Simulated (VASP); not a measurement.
## KCdCl$_{3}$ in VASP 6.6.1, single-point calculation

INCAR

```
PREC = Accurate
NSW = 0
IBRION = -1
NELM = 96
EDIFF = 1E-7
LCHARG = .FALSE.
LREAL = .FALSE.
SIGMA = 0.02
GGA = PE
LWAVE = .FALSE.
ISMEAR = -1
ISIF = 2
ISPIN = 2
LASPH = .TRUE.
NBANDS = 29
ADDGRID = .TRUE.
MAGMOM = -2 2 -2 2 2
ENCUT = 520
```

KPOINTS

```
KPOINTS created by Atomic Simulation Environment
0
Gamma
6 6 6
0 0 0
```

POSCAR

```
K  Cd Cl
 1.0000000000000000
     4.9832723677999997    0.0000000000000000    0.0000000000000000
     0.0000000000000000    4.9832723677999997    0.0000000000000000
     0.0000000000000000    0.0000000000000000    4.9832723677999997
 K   Cd  Cl
   1   1   3
Cartesian
  0.0000000000000000  0.0000000000000000  0.0000000000000000
  2.4916361838999999  2.4916361838999999  2.4916361838999999
  2.4916361838999999  2.4916361838999999  0.0000000000000000
  2.4916361838999999  0.0000000000000000  2.4916361838999999
  0.0000000000000000  2.4916361838999999  2.4916361838999999
```

The recommended PBE PAW datasets give the neutral cell 42 valence electrons.

Command

```
mpirun -np 1 vasp_std
```

**Question.** How does this run end, and what does it give?

**Answer.** It converged. Results: pressure 7.3 GPa; magnetic moment of the cell 0.00 μB.

OSZICAR

```
N       E                     dE             d eps       ncg     rms          rms(c)
DAV:   1     0.323633122217E+03    0.32363E+03   -0.20178E+04  4640   0.134E+03
DAV:   2     0.109037456173E+02   -0.31273E+03   -0.30293E+03  5747   0.324E+02
DAV:   3    -0.102667921792E+02   -0.21171E+02   -0.21102E+02  5921   0.824E+01
DAV:   4    -0.108721612509E+02   -0.60537E+00   -0.60463E+00  8048   0.114E+01
DAV:   5    -0.108752544902E+02   -0.30932E-02   -0.30929E-02  6067   0.862E-01    0.208E+01
DAV:   6    -0.132173219515E+02   -0.23421E+01   -0.44394E+00  5756   0.187E+01    0.107E+01
DAV:   7    -0.139220552567E+02   -0.70473E+00   -0.16923E+00  5194   0.804E+00    0.695E+00
DAV:   8    -0.139164722743E+02    0.55830E-02   -0.10918E-01  6288   0.200E+00    0.371E+00
DAV:   9    -0.139194051607E+02   -0.29329E-02   -0.22852E-02  5705   0.107E+00    0.611E-01
DAV:  10    -0.139214547851E+02   -0.20496E-02   -0.54913E-03  5736   0.488E-01    0.234E-01
DAV:  11    -0.139216960137E+02   -0.24123E-03   -0.43355E-04  5988   0.127E-01    0.108E-01
DAV:  12    -0.139218068746E+02   -0.11086E-03   -0.70642E-05  5606   0.572E-02    0.426E-02
DAV:  13    -0.139218650559E+02   -0.58181E-04   -0.41157E-05  5697   0.431E-02    0.196E-02
DAV:  14    -0.139218781446E+02   -0.13089E-04   -0.16534E-05  5865   0.273E-02    0.850E-03
DAV:  15    -0.139218790052E+02   -0.86067E-06   -0.11678E-06  5972   0.689E-03    0.238E-03
DAV:  16    -0.139218789124E+02    0.92870E-07   -0.17503E-07  5188   0.279E-03
   1 F= -.13921879E+02 E0= -.13921879E+02  d E =-.904878E-12  mag=    -0.0000
```

On sound settings PBE gives a gap of 2.03 eV on its mesh and a pressure of 7.3 GPa for the intended cell.

The VASP run behind this (5 atoms in its input) took 5.7 min on one MPI rank of Intel Xeon Platinum 8488C. The host was shared, so the time is rough.
